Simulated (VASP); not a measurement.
# ZrSeS (Pmmn) in VASP: single point with r2SCAN+rVV10

Aim: the single point of ZrSeS with r2SCAN+rVV10.

Program: VASP 6.6.1. These are calculated values, not measurements. Logs are shortened: lines on timing, memory, paths and dates and some standing lists are left out, and cuts for length are marked.

## (1) The cell of the first run

The structure is orthorhombic, space group Pmmn (No. 59). Conventional cell: a = 3.735 Å, b = 5.058 Å, c = 8.165 Å, α = 90.00°, β = 90.00°, γ = 90.00°. Within 3.4 Å of Zr (site symmetry mm2) lie 2 Se at 2.55 Å and 4 S at 2.59 to 2.71 Å. Within 3.4 Å of Se (site symmetry mm2) lie 2 Zr at 2.55 Å. S (site symmetry mm2) has 4 Zr at 2.59 to 2.71 Å and 4 S at 3.44 Å within 3.5 Å.

## (2) Single point, r2SCAN+rVV10

POSCAR reads:

```
ZrSeS
1.0
    3.7352155639      0.0000000000      0.0000000000
    0.0000000000      5.0581995289      0.0000000000
    0.0000000000      0.0000000000      8.1652395138
Zr Se S
2 2 2
Direct
    0.0000000000      0.0000000000      0.1547134334
    0.5000000000      0.5000000000      0.8452865666
    0.0000000000      0.5000000000      0.6329145443
    0.5000000000      0.0000000000      0.3670854557
    0.5000000000      0.0000000000      0.9147730863
    0.0000000000      0.5000000000      0.0852269137
```

INCAR.step1 reads:

```
ALGO = Normal ; EDIFF = 1E-5
ENCUT = 550 ; GGA = PE
GGA_COMPAT = F ; ISMEAR = -1
LASPH = T ; LCHARG = F
LREAL = F ; LWAVE = T
NBANDS = 33 ; NELM = 120
PREC = Accurate ; SIGMA = 0.03
```

INCAR.step2 reads:

```
ALGO = Normal ; BPARAM = 11.95
CPARAM = 0.0093 ; EDIFF = 1E-6
ENCUT = 550 ; GGA_COMPAT = F
ISIF = 2 ; ISMEAR = -1
ISTART = 1 ; IVDW_NL = 2
LASPH = T ; LCHARG = F
LMIXTAU = T ; LREAL = F
LUSE_VDW = T ; LWAVE = F
METAGGA = R2SCAN ; NBANDS = 33
NELM = 120 ; PREC = Accurate
SIGMA = 0.03
```

KPOINTS reads:

```
k-points
0
Gamma
  8 6 4
```

Potentials or basis: VASP PAW PBE potentials, release 64 (Zr_sv, Se, S).

The run is started by

```console
$ cat potpaw_PBE.64/Zr_sv/POTCAR potpaw_PBE.64/Se/POTCAR potpaw_PBE.64/S/POTCAR > POTCAR
$ cp INCAR.step1 INCAR
$ mpirun -np 1 vasp_std > vasp.out
$ cp INCAR.step2 INCAR
$ mpirun -np 1 vasp_std > vasp.out
```

OUTCAR:

```text
BPARAM = 11.95
   EDIFF = 1E-6
   ENCUT = 550
   ISIF = 2
   ISMEAR = -1
   ISTART = 1
   IVDW_NL = 2
   LASPH = T
   LREAL = F
   METAGGA = R2SCAN
   NELM = 120
   PREC = Accurate

 ion  position               nearest neighbor table
   1  0.000  0.000  0.155-   4 2.55   4 2.55   6 2.59   6 2.59   5 2.71   5 2.71
   2  0.500  0.500  0.845-   3 2.55   3 2.55   5 2.59   5 2.59   6 2.71   6 2.71
   3  0.000  0.500  0.633-   2 2.55   2 2.55
   4  0.500  0.000  0.367-   1 2.55   1 2.55
   5  0.500  0.000  0.915-   2 2.59   2 2.59   1 2.71   1 2.71
   6  0.000  0.500  0.085-   1 2.59   1 2.59   2 2.71   2 2.71

  LATTYP: Found a simple orthorhombic cell.
 ALAT       =     3.7352155639
 B/A-ratio  =     1.3541921323
 C/A-ratio  =     2.1860156058

  Lattice vectors:

 A1 = (   3.7352155639,   0.0000000000,   0.0000000000)
 A2 = (   0.0000000000,   5.0581995289,   0.0000000000)
 A3 = (   0.0000000000,   0.0000000000,   8.1652395138)

Analysis of symmetry for initial positions (statically):
=====================================================================
 Subroutine PRICEL returns:
 Original cell was already a primitive cell.

 Routine SETGRP: Setting up the symmetry group for a
 simple orthorhombic supercell.

 Subroutine GETGRP returns: Found  8 space group operations
 (whereof  4 operations were pure point group operations)
 out of a pool of  8 trial point group operations.

The static configuration has the point symmetry C_2v.
 The point group associated with its full space group is D_2h.

Analysis of symmetry for dynamics (positions and initial velocities):
=====================================================================
 Subroutine PRICEL returns:
 Original cell was already a primitive cell.

 Routine SETGRP: Setting up the symmetry group for a
 simple orthorhombic supercell.

 Subroutine GETGRP returns: Found  8 space group operations
 (whereof  4 operations were pure point group operations)
 out of a pool of  8 trial point group operations.

The dynamic configuration has the point symmetry C_2v.
 The point group associated with its full space group is D_2h.

 Subroutine INISYM returns: Found  8 space group operations
 (whereof  4 operations are pure point group operations),
 and found     1 'primitive' translations

----------------------------------------------------------------------------------------

                                     Primitive cell

  volume of cell :     154.2697

  direct lattice vectors                    reciprocal lattice vectors
     3.735215564  0.000000000  0.000000000     0.267722166  0.000000000  0.000000000
     0.000000000  5.058199529  0.000000000     0.000000000  0.197698805  0.000000000
     0.000000000  0.000000000  8.165239514     0.000000000  0.000000000  0.122470382

  length of vectors
     3.735215564  5.058199529  8.165239514     0.267722166  0.197698805  0.122470382

  position of ions in fractional coordinates (direct lattice)
     0.000000000  0.000000000  0.154713433
     0.500000000  0.500000000  0.845286567
     0.000000000  0.500000000  0.632914544
     0.500000000  0.000000000  0.367085456
     0.500000000  0.000000000  0.914773086
     0.000000000  0.500000000  0.085226914

  ion indices of the primitive-cell ions
   primitive index   ion index
                 1           1
                 2           2
                 3           3
                 4           4
                 5           5
                 6           6

----------------------------------------------------------------------------------------

 KPOINTS: k-points

Automatic generation of k-mesh.
 Grid dimensions read from file:
 generate k-points for:    8    6    4

 Generating k-lattice:

  Cartesian coordinates                     Fractional coordinates (reciprocal lattice)
     0.033465271  0.000000000  0.000000000     0.125000000  0.000000000  0.000000000
     0.000000000  0.032949801  0.000000000     0.000000000  0.166666667  0.000000000
     0.000000000  0.000000000  0.030617595     0.000000000  0.000000000  0.250000000

  Length of vectors
     0.033465271  0.032949801  0.030617595

  Shift w.r.t. Gamma in fractional coordinates (k-lattice)
     0.000000000  0.000000000  0.000000000

 Subroutine IBZKPT returns following result:
 ===========================================

 Found     60 irreducible k-points:

 Following reciprocal coordinates:
            Coordinates               Weight
  0.000000  0.000000  0.000000      1.000000
  0.125000  0.000000  0.000000      2.000000
  0.250000  0.000000  0.000000      2.000000
  0.375000  0.000000  0.000000      2.000000
  0.500000  0.000000  0.000000      1.000000
  0.000000  0.166667  0.000000      2.000000
[... 16 lines left out ...]
  0.250000  0.000000  0.250000      4.000000
  0.375000  0.000000  0.250000      4.000000
 [... further k-points ...]
   k-points           NKPTS =     60   k-points in BZ     NKDIM =     60   number of bands    NBANDS=     33
   number of dos      NEDOS =    301   number of ions     NIONS =      6
   total plane-waves  NPLWV =  76800
   dimension x,y,z NGX =    30 NGY =   40 NGZ =   64
   dimension x,y,z NGXF=    60 NGYF=   80 NGZF=  128
   ions per type =               2   2   2
   NGX,Y,Z   is equivalent  to a cutoff of  13.35, 13.15, 13.03 a.u.
   NGXF,Y,Z  is equivalent  to a cutoff of  26.70, 26.29, 26.06 a.u.
 SYSTEM =  unknown system
   PREC   = accura    normal or accurate (medium, high low for compatibility)
   ISTART =      1    job   : 0-new  1-cont  2-samecut
   ICHARG =      0    charge: 1-file 2-atom 10-const
   ISPIN  =      1    spin polarized calculation?
   LNONCOLLINEAR =      F non collinear calculations
   LSORBIT =      F    spin-orbit coupling
   LASPH  =      T    aspherical Exc in radial PAW
   ENCUT  =  550.0 eV  40.42 Ry    6.36 a.u.   7.14  9.67 15.61*2*pi/ulx,y,z
   NELM   =    120;   NELMIN=  2; NELMDL=  0     # of ELM steps
   EDIFF  = 0.1E-05   stopping-criterion for ELM
   LREAL  =      F    real-space projection
   EDIFFG = 0.1E-04   stopping-criterion for IOM
   NSW    =      0    number of steps for IOM
   IBRION =     -1    ionic relax: 0-MD 1-quasi-New 2-CG
   NFREE  =      0    steps in history (QN), initial steepest desc. (CG)
   ISIF   =      2    stress and relaxation
   ISYM   =      2    0-nonsym 1-usesym 2-fastsym
   POTIM  = 0.5000    time-step for ionic-motion
   TEBEG  =    0.0;   TEEND  =   0.0 temperature during run
   PSTRESS=    0.0 pullay stress
   NELECT =      48.0000    total number of electrons
   NUPDOWN=      -1.0000    fix difference up-down
   EMIN   =  10.00;   EMAX   =-10.00  energy-range for DOS
   EFERMI =   0.00;   METHOD = LEGACY
   ISMEAR =    -1;   SIGMA  =   0.03  broadening in eV -4-tet -1-fermi 0-gaus
   EFERMI_NEDOS =   21; number of points for ismear=-14 and -15
   IALGO  =     38    algorithm
   IMIX   =      4    mixing-type and parameters
     AMIX     =   0.40;   BMIX     =  1.00
     AMIX_MAG =   1.60;   BMIX_MAG =  1.00
  volume/ion in A,a.u.               =      25.71       173.51
  Fermi-wavevector in a.u.,A,eV,Ry     =   1.109332  2.096334 16.743582  1.230619
  Thomas-Fermi vector in A             =   2.245871
   LORBIT       =      0    0 simple, 1 ext, 2 COOP (PROOUT), +10 PAW based schemes
   METAGGA = R2SCAN    functional components
   LHFCALC =     F    Hartree Fock is set to
   AEXX    =    0.0000 exact exchange contribution
   IVDW_NL    =     2    kernel type
   BPARAM     =11.9500
   IVDW    =     0    specifies the selected vdW correction
   LEPSILON=     F    determine dielectric tensor
   LRPA    =     F    only Hartree local field effects (RPA)
 non-spin polarized calculation
  energy-cutoff  :      550.00
  volume of cell :      154.27
 maximum number of plane-waves:      4544
 NGX is ok and might be reduce to    30
   NGX = 15   NGY = 19   NGZ = 31

 number of electron      47.9999997 magnetization

 Free energy of the ion-electron system (eV)
  ---------------------------------------------------
  ext. energy  EPLUGINS =         0.00000000
  ---------------------------------------------------
  free energy    TOTEN  =       -98.62246903 eV

  energy without entropy =      -98.62246903  energy(sigma->0) =      -98.62246903

 E-fermi :   4.1870     XC(G=0):  -9.7394

 val. band max:        3.5463088599   @ k =   0.0000   0.3333   0.5000
 cond. band min:       4.8872274341   @ k =   0.0000   0.0000   0.0000
 fundamental gap:      1.3409185742
 Fermi energy:         4.1869622948

 k-point     1 :       0.0000    0.0000    0.0000
  band No.  band energies     occupation
      1     -47.3308      2.00000
      2     -47.3251      2.00000
      3     -24.7350      2.00000
      4     -24.6913      2.00000
      5     -24.6903      2.00000
      6     -24.6370      2.00000
[... 25 lines left out ...]
     32       7.5646      0.00000
     33       8.7834      0.00000

 k-point     2 :       0.1250    0.0000    0.0000
  band No.  band energies     occupation
      1     -47.3294      2.00000
      2     -47.3241      2.00000
      3     -24.7316      2.00000
      4     -24.6903      2.00000
      5     -24.6839      2.00000
      6     -24.6368      2.00000
[... 25 lines left out ...]
     32       7.6303      0.00000
     33       8.4859      0.00000

 k-point     3 :       0.2500    0.0000    0.0000
  band No.  band energies     occupation
      1     -47.3259      2.00000
      2     -47.3218      2.00000
      3     -24.7228      2.00000
      4     -24.6911      2.00000
      5     -24.6662      2.00000
      6     -24.6508      2.00000
[... 25 lines left out ...]
     32       7.7112      0.00000
     33       8.5105      0.00000

 k-point     4 :       0.3750    0.0000    0.0000
  band No.  band energies     occupation
      1     -47.3220      2.00000
      2     -47.3198      2.00000
      3     -24.7115      2.00000
      4     -24.6944      2.00000
      5     -24.6912      2.00000
      6     -24.6803      2.00000
[... 673 lines left out ...]
     32       7.6388      0.00000
     33       8.2359      0.00000

 k-point    23 :       0.2500    0.0000    0.2500
  band No.  band energies     occupation
      1     -47.3259      2.00000
      2     -47.3218      2.00000
      3     -24.7228      2.00000
      4     -24.6912      2.00000
      5     -24.6661      2.00000
      6     -24.6509      2.00000
[... 25 lines left out ...]
     32       7.7369      0.00000
     33       8.2487      0.00000

 k-point    24 :       0.3750    0.0000    0.2500
  band No.  band energies     occupation
      1     -47.3220      2.00000
      2     -47.3198      2.00000
      3     -24.7115      2.00000
      4     -24.6944      2.00000
      5     -24.6913      2.00000
      6     -24.6803      2.00000
[... 25 lines left out ...]
     32       7.8005      0.00000
     33       8.6309      0.00000

 [... further k-points ...]
[... 5 lines left out ...]
  --------------------------------------------------------------------------------------
  -------------------------------------------------------------------------------------
  Total        0.0601813      0.0451850      0.1135470      0.0000000      0.0000000      0.0000000
  in kB        0.6250166      0.4692719      1.1792495      0.0000000      0.0000000      0.0000000
  external PRESSURE =       0.7578460 kB  Pullay stress =       0.0000000 kB

 VOLUME and BASIS-vectors are now :
 -----------------------------------------------------------------------------
  energy-cutoff  :      550.00
  volume of cell :      154.27
      direct lattice vectors                 reciprocal lattice vectors
     3.735215564  0.000000000  0.000000000     0.267722166  0.000000000  0.000000000
     0.000000000  5.058199529  0.000000000     0.000000000  0.197698805  0.000000000
     0.000000000  0.000000000  8.165239514     0.000000000  0.000000000  0.122470382

 POSITION                                       TOTAL-FORCE (eV/Angst)
 -----------------------------------------------------------------------------------
      0.00000      0.00000      1.26327         0.000000      0.000000     -0.017208
      1.86761      2.52910      6.90197         0.000000      0.000000      0.017208
      0.00000      2.52910      5.16790         0.000000      0.000000     -0.024495
      1.86761      0.00000      2.99734         0.000000      0.000000      0.024495
      1.86761      0.00000      7.46934         0.000000      0.000000     -0.005075
      0.00000      2.52910      0.69590         0.000000      0.000000      0.005075
 -----------------------------------------------------------------------------------
    total drift:                                0.000000     -0.000000      0.000000

  FREE ENERGIE OF THE ION-ELECTRON SYSTEM (eV)
  ---------------------------------------------------
  free  energy   TOTEN  =       -98.6224690347 eV

  energy  without entropy=      -98.6224690347  energy(sigma->0) =      -98.62246903
```

It took 11 min on 1 thread of Intel Xeon 6975P-C (Granite Rapids), shared host; peak memory 0.76 GiB.

Results:

```yaml
Free_energy: -98.6225 eV
Pressure: 0.1 GPa
Largest_force: 0.024 eV/Å
Band_gap_on_the_k_mesh: 1.34 eV (least direct gap 1.55 eV)
```

Forces on the atoms (eV/Å):
```
Zr   0.000  0.000 -0.017
Zr   0.000  0.000  0.017
Se   0.000  0.000 -0.024
Se   0.000  0.000  0.024
S    0.000  0.000 -0.005
S    0.000  0.000  0.005
```

Caveat: the PAW data sets were made with another functional, which shifts forces and pressure a little.
